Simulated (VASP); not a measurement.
Computed with AM05 GGA, VASP's PBE PAW potentials (set 64) (plane waves; VASP 6.6.1).

VASP input:

File POSCAR:
```
EuO
1
    0.0000000000     2.4533726530     2.4533726530
    2.4533726530     0.0000000000     2.4533726530
    2.4533726530     2.4533726530     0.0000000000
Eu O
1 1
Direct
  0.0000000000   0.0000000000   0.0000000000
  0.5000000000   0.5000000000   0.5000000000
```

**KPOINTS**
```
Automatic mesh
0
Gamma
10 10 10
0 0 0
```

INCAR:
```
LREAL = .False.   # projection in real space or not
LWAVE = .False.
PREC = Accurate
LORBIT = 11   # lm-projected
ALGO = Normal
ISIF = 2   # forces and stress, cell fixed
NEDOS = 601   # DOS grid
LASPH = .True.   # aspherical one-centre terms
ENCUT = 520   # plane-wave cut-off (eV)
GGA = AM   # AM05
LMAXMIX = 6
LCHARG = .True.
SYSTEM = EuO
NELM = 100
ISMEAR = -5   # tetrahedra, Bloechl
EDIFF = 1E-7
```

POTCAR, in this order: Eu_2 O (PBE.64 set). Program: vasp_std.

What VASP printed:

### OUTCAR
```
 ion  position               nearest neighbor table
   1  0.000  0.000  0.000-   2 2.45   2 2.45   2 2.45   2 2.45   2 2.45   2 2.45
   2  0.500  0.500  0.500-   1 2.45   1 2.45   1 2.45   1 2.45   1 2.45   1 2.45
  LATTYP: Found a face centered cubic cell.
 ALAT       =     4.9067453060
 Subroutine PRICEL returns:
 Original cell was already a primitive cell.
 Subroutine GETGRP returns: Found 48 space group operations
The static configuration has the point symmetry O_h .
The dynamic configuration has the point symmetry O_h .
 Subroutine INISYM returns: Found 48 space group operations
 Subroutine IBZKPT returns following result:
 Found     47 irreducible k-points:

 Following reciprocal coordinates:
            Coordinates               Weight
  0.000000  0.000000  0.000000      1.000000
  0.100000  0.000000  0.000000      8.000000
  0.200000  0.000000  0.000000      8.000000
  0.300000  0.000000  0.000000      8.000000
  0.400000  0.000000  0.000000      8.000000
  0.500000  0.000000  0.000000      4.000000
  0.100000  0.100000  0.000000      6.000000
  0.200000  0.100000  0.000000     24.000000
  0.300000  0.100000  0.000000     24.000000
  0.400000  0.100000  0.000000     24.000000
  0.500000  0.100000  0.000000     24.000000
 -0.400000  0.100000  0.000000     24.000000
 -0.300000  0.100000  0.000000     24.000000
 -0.200000  0.100000  0.000000     24.000000
 -0.100000  0.100000  0.000000     12.000000
  0.200000  0.200000  0.000000      6.000000
  0.300000  0.200000  0.000000     24.000000
  0.400000  0.200000  0.000000     24.000000
  0.500000  0.200000  0.000000     24.000000
 -0.400000  0.200000  0.000000     24.000000
 -0.300000  0.200000  0.000000     24.000000
 -0.200000  0.200000  0.000000     12.000000
  0.300000  0.300000  0.000000      6.000000
  0.400000  0.300000  0.000000     24.000000
  0.500000  0.300000  0.000000     24.000000
 -0.400000  0.300000  0.000000     24.000000
 -0.300000  0.300000  0.000000     12.000000
  0.400000  0.400000  0.000000      6.000000
  0.500000  0.400000  0.000000     24.000000
 -0.400000  0.400000  0.000000     12.000000
  0.500000  0.500000  0.000000      3.000000
  0.300000  0.200000  0.100000     24.000000
  0.400000  0.200000  0.100000     48.000000
  0.500000  0.200000  0.100000     48.000000
 -0.400000  0.200000  0.100000     24.000000
  0.400000  0.300000  0.100000     24.000000
  0.500000  0.300000  0.100000     48.000000
 -0.400000  0.300000  0.100000     48.000000
 -0.300000  0.300000  0.100000     48.000000
 -0.200000  0.300000  0.100000     24.000000
   k-points           NKPTS =     47   k-points in BZ     NKDIM =     47   number of bands    NBANDS=     11
   number of dos      NEDOS =    601   number of ions     NIONS =      2
   total plane-waves  NPLWV =  21952
   dimension x,y,z NGX =    28 NGY =   28 NGZ =   28
   dimension x,y,z NGXF=    56 NGYF=   56 NGZF=   56
   ions per type =               1   1
   PREC   = accura    normal or accurate (medium, high low for compatibility)
   ISTART =      0    job   : 0-new  1-cont  2-samecut
   ICHARG =      2    charge: 1-file 2-atom 10-const
   ISPIN  =      1    spin polarized calculation?
   LNONCOLLINEAR =      F non collinear calculations
   LSORBIT =      F    spin-orbit coupling
   INIWAV =      1    electr: 0-lowe 1-rand  2-diag
   ENCUT  =  520.0 eV  38.22 Ry    6.18 a.u.   6.45  6.45  6.45*2*pi/ulx,y,z
   NELM   =    100;   NELMIN=  2; NELMDL= -5     # of ELM steps
   EDIFF  = 0.1E-06   stopping-criterion for ELM
   LREAL  =      F    real-space projection
   NLSPLINE    = F    spline interpolate recip. space projectors
   LMAXMIX     =    6 max onsite mixed and CHGCAR
...
```

### OSZICAR
```
       N       E                     dE             d eps       ncg     rms          rms(c)
DAV:   1     0.982413637274E+02    0.98241E+02   -0.63203E+03  1058   0.122E+03
DAV:   2    -0.573921697245E+01   -0.10398E+03   -0.99237E+02  1485   0.339E+02
DAV:   3    -0.150571335555E+02   -0.93179E+01   -0.90246E+01  1668   0.998E+01
DAV:   4    -0.152003894082E+02   -0.14326E+00   -0.14298E+00  1672   0.113E+01
DAV:   5    -0.152013244110E+02   -0.93500E-03   -0.93482E-03  1505   0.768E-01    0.184E+01
DAV:   6    -0.136196476105E+02    0.15817E+01   -0.10937E+01  1654   0.286E+01    0.180E+01
DAV:   7    -0.135401996745E+02    0.79448E-01   -0.46127E-01  1580   0.658E+00    0.107E+01
DAV:   8    -0.135514947008E+02   -0.11295E-01   -0.77057E-02  1614   0.371E+00    0.389E-01
DAV:   9    -0.135514757157E+02    0.18985E-04   -0.26146E-03  1319   0.490E-01    0.140E-01
DAV:  10    -0.135518643917E+02   -0.38868E-03   -0.76558E-04  1443   0.302E-01    0.724E-02
DAV:  11    -0.135518727975E+02   -0.84058E-05   -0.29905E-05  1612   0.652E-02    0.261E-02
DAV:  12    -0.135518784086E+02   -0.56111E-05   -0.89331E-06  1169   0.276E-02    0.175E-03
DAV:  13    -0.135518785055E+02   -0.96881E-07   -0.20568E-07  1466   0.464E-03
   1 F= -.13551879E+02 E0= -.13551879E+02  d E =0.000000E+00
```

### OUTCAR
```
------------------------ aborting loop because EDIFF is reached ----------------------------------------
  FORCE on cell =-STRESS in cart. coord.  units (eV):
  Direction    XX          YY          ZZ          XY          YZ          ZX
  --------------------------------------------------------------------------------------
  Total        0.0012767      0.0012767      0.0012767      0.0000000      0.0000000     -0.0000000
  in kB        0.0692585      0.0692585      0.0692585      0.0000000      0.0000000     -0.0000000
  external PRESSURE =       0.0692585 kB  Pullay stress =       0.0000000 kB
  volume of cell :       29.53
      direct lattice vectors                 reciprocal lattice vectors
     0.000000000  2.453372653  2.453372653    -0.203801081  0.203801081  0.203801081
     2.453372653  0.000000000  2.453372653     0.203801081 -0.203801081  0.203801081
     2.453372653  2.453372653  0.000000000     0.203801081  0.203801081 -0.203801081
  FREE ENERGIE OF THE ION-ELECTRON SYSTEM (eV)
  ---------------------------------------------------
  free  energy   TOTEN  =       -13.5518785055 eV

  energy  without entropy=      -13.5518785055  energy(sigma->0) =      -13.55187851

 total charge

# of ion       s       p       d       tot
------------------------------------------
    1        0.362   7.006   1.053   8.420
    2        1.555   3.447   0.000   5.002
--------------------------------------------------
tot          1.917  10.452   1.053  13.422
```
(Selected blocks of OUTCAR.)

The 4f electrons are frozen in the core of the lanthanide potential, so 4f levels, which can set the real gap, and their magnetism are missing.

The compound is EuO in the rock salt structure. It was relaxed first, which changed the volume by -13 %.
